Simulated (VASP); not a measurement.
All values below come from r2SCAN meta-GGA, VASP's PBE PAW potentials (set 64) (plane waves; VASP).

Input for VASP

KPOINTS:
```
Automatic mesh
0
Gamma
7 10 6
0 0 0
```

KPOINTS_OPT:
```
k-points along high-symmetry lines
5
Line-mode
Reciprocal
  0.000000   0.000000   0.000000 ! GAMMA
  0.500000   0.000000   0.000000 ! X

  0.500000   0.000000   0.000000 ! X
  0.500000   0.500000   0.000000 ! S

  0.500000   0.500000   0.000000 ! S
  0.000000   0.500000   0.000000 ! Y

  0.000000   0.500000   0.000000 ! Y
  0.000000   0.000000   0.000000 ! GAMMA

  0.000000   0.000000   0.000000 ! GAMMA
  0.000000   0.000000   0.500000 ! Z

  0.000000   0.000000   0.500000 ! Z
  0.500000   0.000000   0.500000 ! U

  0.500000   0.000000   0.500000 ! U
  0.500000   0.500000   0.500000 ! R

  0.500000   0.500000   0.500000 ! R
  0.000000   0.500000   0.500000 ! T

  0.000000   0.500000   0.500000 ! T
  0.000000   0.000000   0.500000 ! Z

  0.500000   0.000000   0.000000 ! X
  0.500000   0.000000   0.500000 ! U

  0.000000   0.500000   0.000000 ! Y
  0.000000   0.500000   0.500000 ! T

  0.500000   0.500000   0.000000 ! S
  0.500000   0.500000   0.500000 ! R
```

### POSCAR
```
SiNi
1
    5.1304245730     0.0000000000     0.0000000000
   -0.0000000000     3.3254830738     0.0000000000
    0.0000000000     0.0000000000     5.5680777795
Si Ni
4 4
Direct
  0.8208931382   0.7500000000   0.5825768107
  0.1791068618   0.2500000000   0.4174231893
  0.6791068618   0.2500000000   0.0825768107
  0.3208931382   0.7500000000   0.9174231893
  0.5077446265   0.2500000000   0.6886974846
  0.4922553735   0.7500000000   0.3113025154
  0.9922553735   0.7500000000   0.1886974846
  0.0077446265   0.2500000000   0.8113025154
```

INCAR:
```
# general
SYSTEM  = SiNi
PREC    = Accurate
ENCUT   = 400   # plane-wave cut-off (eV)
LREAL   = .False.   # projection in real space or not
LASPH   = .True.   # aspherical one-centre terms

# electronic loop
EDIFF   = 1E-7
NELM    = 100   # most electronic steps
ALGO    = Normal   # blocked Davidson
LMAXMIX = 4   # l cut-off of mixed one-centre charges
LMIXTAU = .True.

# smearing
ISMEAR  = -5   # tetrahedra, Bloechl

# functional
METAGGA = R2SCAN

# ions
ISIF    = 2   # forces and stress, cell fixed

# output
LWAVE   = .False.
LCHARG  = .False.
LORBIT  = 11   # lm-projected
NEDOS   = 601

# other
LEFG    = .True.
```

POTCAR, in this order: Si Ni (PBE.64 set). Program: vasp_std.

Q: What will the output report for the number of irreducible k-points (NKPTS), number of bands (NBANDS), largest plane-wave count, number of space-group operations, FFT grid (NGX, NGY, NGZ)?

A: 
| Item | Value |
|---|---|
| number of irreducible k-points (NKPTS) | 96 |
| number of bands (NBANDS) | 33 |
| largest plane-wave count | 1744 |
| number of space-group operations | 8 |
| FFT grid (NGX, NGY, NGZ) | 36 × 24 × 36 |

The structure comes from a computed database's SiNi entry (Pnma). It was relaxed first. The run is not spin-polarised, so no magnetic state was tried.
